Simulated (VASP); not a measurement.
All values below come from HSE06 screened hybrid, VASP's PBE PAW potentials (set 64) (plane waves; VASP).

VASP input:

POSCAR:
```
Zn36O35P
1
    4.9323206951    -8.5430314022     0.0000000000
    4.9323206951     8.5430314022     0.0000000000
    0.0000000000     0.0000000000    10.5847754187
Zn O P
36 35 1
Direct
  0.2261258284   0.1129899958   0.2504844575
  0.1098841639   0.2215715469   0.0041604662
  0.2169413739   0.1091058555   0.7535223656
  0.1119106122   0.2224445695   0.4986958616
  0.2262057789   0.4465040105   0.2503317863
  0.1112094023   0.5555679198   0.0036137289
  0.2172671706   0.4411755009   0.7533504664
  0.1124455239   0.5572903558   0.5023529314
  0.2222846495   0.7777670309   0.2506135744
  0.1112688272   0.8888252860   0.0039173959
  0.2222233149   0.7778508950   0.7532642420
  0.1122874937   0.8880433735   0.5023862576
  0.5532213689   0.1129343299   0.2504821058
  0.4439938572   0.2214291769   0.9903563054
  0.5585865169   0.1090118840   0.7534117371
  0.4327880835   0.1990520001   0.5115352568
  0.5559435122   0.4445051692   0.2284807199
  0.4440664492   0.5559134046   0.9903697735
  0.5558276053   0.4443396433   0.7392530651
  0.4331329490   0.5664409168   0.5111633749
  0.5533525499   0.7737290609   0.2503579473
  0.4444422419   0.8888556749   0.0037176608
  0.5585266515   0.7825328347   0.7532706143
  0.4426301268   0.8876247332   0.5023358361
  0.8885442814   0.1109958366   0.2527004758
  0.7782569830   0.2216916034   0.0042162885
  0.8885692042   0.1110496092   0.7507653697
  0.7767648867   0.2230777857   0.4986823116
  0.8872848657   0.4467870373   0.2504252548
  0.7788520049   0.5561699289   0.9903095411
  0.8910846959   0.4413408032   0.7533660878
  0.8012806763   0.5671881287   0.5115243163
  0.8872744861   0.7739887661   0.2504793191
  0.7782913298   0.8899646253   0.0040795587
  0.8910518084   0.7830523402   0.7533929986
  0.7769058185   0.8869865549   0.4987881835
  0.2161941459   0.1047036413   0.4396867376
  0.1111867944   0.2223000084   0.1930701243
  0.2180900410   0.1094439281   0.9412600010
  0.1099837609   0.2216503456   0.6888590381
  0.2163075069   0.4445120002   0.4395795145
  0.1112395190   0.5555152047   0.1918205784
  0.2182130955   0.4418107509   0.9410861409
  0.1118404671   0.5565094247   0.6912631745
  0.2222913293   0.7776237373   0.4404312774
  0.1112411484   0.8890060490   0.1920552745
  0.2223100520   0.7777655483   0.9421073740
  0.1116803076   0.8885110577   0.6912275679
  0.5545996990   0.1041539327   0.4397086844
  0.4413257861   0.2163146360   0.1776296515
  0.5579956742   0.1095452091   0.9411708460
  0.4399851698   0.2135641873   0.7008935193
  0.4415623571   0.5583569419   0.1776918236
  0.5557333623   0.4444969783   0.9326681695
  0.4402824250   0.5595091441   0.7005733413
  0.5549278689   0.7832952121   0.4395965913
  0.4445686999   0.8889431618   0.1919206549
  0.5580583573   0.7817812325   0.9410307268
  0.4435250554   0.8882865110   0.6912445049
  0.8882770717   0.1107231471   0.4414803513
  0.7774796233   0.2225197354   0.1931543586
  0.8887416404   0.1110928025   0.9405092623
  0.7780155767   0.2218801343   0.6888001618
  0.8959875741   0.4452354007   0.4396698837
  0.7840432754   0.5587993252   0.1775454400
  0.8904825931   0.4419217866   0.9411297010
  0.7865849998   0.5600044539   0.7008535162
  0.8956111688   0.7837635133   0.4396874169
  0.7775049012   0.8884543681   0.1930088863
  0.8906988780   0.7820608179   0.9411708065
  0.7780550765   0.8895852517   0.6888722173
  0.5561699052   0.4441612320   0.4396010456
```

### INCAR
```
SYSTEM=Zn36O35P
PREC=Normal; ENCUT=400; LREAL=Auto
LASPH=.TRUE.; ISYM=0; NELECT=648.0
EDIFF=1E-5; NELM=50; NELMIN=4
ALGO=Normal; LMAXMIX=4
ISMEAR=0; SIGMA=0.05
GGA=PE; LHFCALC=.TRUE.; AEXX=0.25
HFSCREEN=0.2; PRECFOCK=Fast
ISIF=0
LWAVE=.FALSE.; LCHARG=.FALSE.
```

File KPOINTS:
```
Automatic mesh
0
Gamma
1 1 1
0 0 0
```

POTCAR, in this order: Zn O P (PBE.64 set). Program: vasp_gam. Read from the step before: WAVECAR.

Output of the run:

**OUTCAR**
```
 ion  position               nearest neighbor table
   1  0.226  0.113  0.250-  50 1.99  37 2.00  38 2.01  46 2.01
   2  0.110  0.222  0.004-  43 2.00  39 2.00  38 2.00  62 2.01
   3  0.217  0.109  0.754-  52 1.99  39 1.99  40 2.00  48 2.00
   4  0.112  0.222  0.499-  37 2.00  41 2.00  60 2.00  40 2.01
   5  0.226  0.447  0.250-  53 1.99  41 2.01  38 2.01  42 2.01
   6  0.111  0.556  0.004-  42 1.99  66 2.00  43 2.00  47 2.01
   7  0.217  0.441  0.753-  55 1.99  43 1.99  40 2.00  44 2.00
   8  0.112  0.557  0.502-  64 1.96  41 1.97  45 1.99  44 2.00
   9  0.222  0.778  0.251-  46 2.00  57 2.00  42 2.00  45 2.01
  10  0.111  0.889  0.004-  46 1.99  70 2.00  39 2.00  47 2.01
  11  0.222  0.778  0.753-  47 2.00  48 2.00  59 2.00  44 2.00
  12  0.112  0.888  0.502-  37 1.97  68 1.97  45 1.99  48 2.00
  13  0.553  0.113  0.250-  50 1.99  49 2.01  61 2.01  57 2.01
  14  0.444  0.221  0.990-  50 1.98  39 2.00  51 2.00  54 2.00
  15  0.559  0.109  0.753-  52 1.99  51 1.99  63 2.00  59 2.00
  16  0.433  0.199  0.512-  37 2.01  49 2.01  52 2.01  72 2.23
  17  0.556  0.445  0.228-  65 2.02  50 2.02  53 2.02  72 2.23
  18  0.444  0.556  0.990-  53 1.98  43 2.00  58 2.00  54 2.00
  19  0.556  0.444  0.739-  67 2.01  52 2.01  55 2.01  54 2.05
  20  0.433  0.566  0.511-  41 2.01  56 2.01  55 2.01  72 2.23
  21  0.553  0.774  0.250-  53 1.99  56 2.00  69 2.01  57 2.01
  22  0.444  0.889  0.004-  57 1.99  51 2.00  58 2.00  47 2.01
  23  0.559  0.783  0.753-  55 1.99  58 1.99  71 2.00  59 2.00
  24  0.443  0.888  0.502-  49 1.97  56 1.97  45 1.99  59 2.00
  25  0.889  0.111  0.253-  60 2.00  61 2.00  69 2.00  38 2.00
  26  0.778  0.222  0.004-  66 2.00  51 2.00  61 2.00  62 2.01
  27  0.889  0.111  0.751-  63 2.00  40 2.00  71 2.00  62 2.01
  28  0.777  0.223  0.499-  49 2.00  64 2.00  60 2.01  63 2.01
  29  0.887  0.447  0.250-  65 1.99  64 2.01  61 2.01  42 2.01
  30  0.779  0.556  0.990-  65 1.98  70 2.00  66 2.00  54 2.00
  31  0.891  0.441  0.753-  67 1.99  66 1.99  63 2.00  44 2.00
  32  0.801  0.567  0.512-  68 2.01  64 2.01  67 2.01  72 2.23
  33  0.887  0.774  0.250-  65 1.99  68 2.00  69 2.01  46 2.01
  34  0.778  0.890  0.004-  58 2.00  70 2.00  69 2.00  62 2.01
  35  0.891  0.783  0.753-  67 1.99  70 1.99  71 2.00  48 2.00
  36  0.777  0.887  0.499-  68 2.00  56 2.00  60 2.01  71 2.01
  37  0.216  0.105  0.440-  12 1.97   4 2.00   1 2.00  16 2.01
  38  0.111  0.222  0.193-   2 2.00  25 2.00   5 2.01   1 2.01
  39  0.218  0.109  0.941-   3 1.99   2 2.00  10 2.00  14 2.00
  40  0.110  0.222  0.689-   7 2.00   3 2.00  27 2.00   4 2.01
  41  0.216  0.445  0.440-   8 1.97   4 2.00   5 2.01  20 2.01
  42  0.111  0.556  0.192-   6 1.99   9 2.00   5 2.01  29 2.01
  43  0.218  0.442  0.941-   7 1.99   2 2.00  18 2.00   6 2.00
  44  0.112  0.557  0.691-  31 2.00   7 2.00   8 2.00  11 2.00
  45  0.222  0.778  0.440-  24 1.99   8 1.99  12 1.99   9 2.01
  46  0.111  0.889  0.192-  10 1.99   9 2.00  33 2.01   1 2.01
  47  0.222  0.778  0.942-  11 2.00  22 2.01   6 2.01  10 2.01
  48  0.112  0.889  0.691-  35 2.00   3 2.00  12 2.00  11 2.00
  49  0.555  0.104  0.440-  24 1.97  28 2.00  13 2.01  16 2.01
  50  0.441  0.216  0.178-  14 1.98   1 1.99  13 1.99  17 2.02
  51  0.558  0.110  0.941-  15 1.99  26 2.00  22 2.00  14 2.00
  52  0.440  0.214  0.701-   3 1.99  15 1.99  16 2.01  19 2.01
  53  0.442  0.558  0.178-  18 1.98   5 1.99  21 1.99  17 2.02
  54  0.556  0.444  0.933-  14 2.00  18 2.00  30 2.00  19 2.05
  55  0.440  0.560  0.701-  23 1.99   7 1.99  20 2.01  19 2.01
  56  0.555  0.783  0.440-  24 1.97  36 2.00  21 2.00  20 2.01
  57  0.445  0.889  0.192-  22 1.99   9 2.00  21 2.01  13 2.01
  58  0.558  0.782  0.941-  23 1.99  34 2.00  22 2.00  18 2.00
  59  0.444  0.888  0.691-  23 2.00  15 2.00  24 2.00  11 2.00
  60  0.888  0.111  0.441-  25 2.00   4 2.00  36 2.01  28 2.01
  61  0.777  0.223  0.193-  26 2.00  25 2.00  29 2.01  13 2.01
  62  0.889  0.111  0.941-  34 2.01  26 2.01   2 2.01  27 2.01
  63  0.778  0.222  0.689-  15 2.00  31 2.00  27 2.00  28 2.01
  64  0.896  0.445  0.440-   8 1.96  28 2.00  29 2.01  32 2.01
  65  0.784  0.559  0.178-  30 1.98  33 1.99  29 1.99  17 2.02
  66  0.890  0.442  0.941-  31 1.99  26 2.00   6 2.00  30 2.00
  67  0.787  0.560  0.701-  35 1.99  31 1.99  32 2.01  19 2.01
  68  0.896  0.784  0.440-  12 1.97  36 2.00  33 2.00  32 2.01
  69  0.778  0.888  0.193-  34 2.00  25 2.00  21 2.01  33 2.01
  70  0.891  0.782  0.941-  35 1.99  34 2.00  10 2.00  30 2.00
  71  0.778  0.890  0.689-  23 2.00  35 2.00  27 2.00  36 2.01
  72  0.556  0.444  0.440-  32 2.23  16 2.23  20 2.23  17 2.23
 Subroutine IBZKPT returns following result:
 Found      1 irreducible k-points:
...
```

File OSZICAR:
```
       N       E                     dE             d eps       ncg     rms          rms(c)
DAV:   1    -0.402101752824E+03   -0.40210E+03   -0.23685E+01   978   0.429E+01    0.107E+01
DAV:   2    -0.401862399354E+03    0.23935E+00   -0.11671E+01   960   0.152E+01    0.393E+00
DAV:   3    -0.401897263230E+03   -0.34864E-01   -0.14965E+00  1002   0.503E+00    0.221E+00
DAV:   4    -0.401896992833E+03    0.27040E-03   -0.15839E-01  1056   0.185E+00    0.129E+00
DAV:   5    -0.401890720157E+03    0.62727E-02   -0.28680E-02  1056   0.896E-01    0.789E-01
DAV:   6    -0.401889446619E+03    0.12735E-02   -0.22334E-02   912   0.419E-01    0.475E-01
DAV:   7    -0.401888297699E+03    0.11489E-02   -0.88848E-04  1290   0.399E-01    0.280E-01
DAV:   8    -0.401887893239E+03    0.40446E-03   -0.17468E-03  1074   0.282E-01    0.160E-01
DAV:   9    -0.401887908764E+03   -0.15525E-04   -0.23634E-03   858   0.139E-01    0.104E-01
DAV:  10    -0.401887820378E+03    0.88386E-04   -0.77291E-05  1038   0.146E-01    0.656E-02
DAV:  11    -0.401887779513E+03    0.40866E-04   -0.13686E-04  1056   0.111E-01    0.405E-02
DAV:  12    -0.401887779361E+03    0.15153E-06   -0.24719E-04   831   0.503E-02    0.296E-02
DAV:  13    -0.401887770546E+03    0.88154E-05   -0.25691E-05   687   0.376E-02
   1 F= -.40188777E+03 E0= -.40188777E+03  d E =-.200708E-14
```

OUTCAR:
```
------------------------ aborting loop because EDIFF is reached ----------------------------------------
  volume of cell :      892.02
      direct lattice vectors                 reciprocal lattice vectors
     4.932320695 -8.543031402  0.000000000     0.101372159 -0.058527234  0.000000000
     4.932320695  8.543031402  0.000000000     0.101372159  0.058527234  0.000000000
     0.000000000  0.000000000 10.584775419     0.000000000  0.000000000  0.094475316
  FREE ENERGIE OF THE ION-ELECTRON SYSTEM (eV)
  ---------------------------------------------------
  free  energy   TOTEN  =      -401.8877705457 eV

  energy  without entropy=     -401.8877705457  energy(sigma->0) =     -401.88777055

  exchange ACFDT corr.  =         0.00000000  see jH, gK, PRB 81, 115126
```
(Selected blocks of OUTCAR.)

File OUTCAR:
```
 val. band max:        1.3629509840   @ k =   0.0000   0.0000   0.0000

 cond. band min:       2.2908460441   @ k =   0.0000   0.0000   0.0000


 Fermi energy:         1.6400956308

 k-point     1 :       0.0000    0.0000    0.0000
  band No.  band energies     occupation
      1     -19.5191      2.00000
      2     -19.1765      2.00000
      3     -19.1296      2.00000
      4     -19.1076      2.00000
      5     -19.1037      2.00000
      6     -19.1016      2.00000
      7     -19.0660      2.00000
      8     -19.0657      2.00000
      9     -18.9716      2.00000
     10     -18.9105      2.00000
     11     -18.9001      2.00000
     12     -18.8967      2.00000
     13     -18.8759      2.00000
     14     -18.8492      2.00000
     15     -18.8467      2.00000
     16     -18.8210      2.00000
     17     -18.8193      2.00000
     18     -18.8035      2.00000
     19     -18.7742      2.00000
     20     -18.7731      2.00000
     21     -18.7654      2.00000
     22     -18.7645      2.00000
     23     -18.7167      2.00000
     24     -18.6826      2.00000
     25     -18.6817      2.00000
     26     -18.6745      2.00000
     27     -18.6211      2.00000
     28     -18.5913      2.00000
     29     -18.5905      2.00000
     30     -18.5692      2.00000
     31     -18.5666      2.00000
     32     -18.5437      2.00000
     33     -18.5206      2.00000
     34     -18.5179      2.00000
     35     -18.4734      2.00000
     36      -9.0965      2.00000
     37      -7.0151      2.00000
     38      -6.9934      2.00000
     39      -6.9928      2.00000
     40      -6.9798      2.00000
     41      -6.9798      2.00000
     42      -6.9789      2.00000
     43      -6.9434      2.00000
     44      -6.9431      2.00000
     45      -6.9425      2.00000
     46      -6.9253      2.00000
     47      -6.9158      2.00000
     48      -6.9154      2.00000
     49      -6.8838      2.00000
     50      -6.8835      2.00000
     51      -6.8770      2.00000
...
```

The cell is charged, with a uniform compensating background. The supercell is sampled at Γ alone, which is coarse: total energies, pressure and levels can be off, energies of defects by several tenths of an eV.

The cell is a supercell with a defect, built from ZnO (wurtzite): P_O, charge -1. The cell's shape comes from a PBE relaxation. The run is not spin-polarised, so no state with unpaired spins was tried.
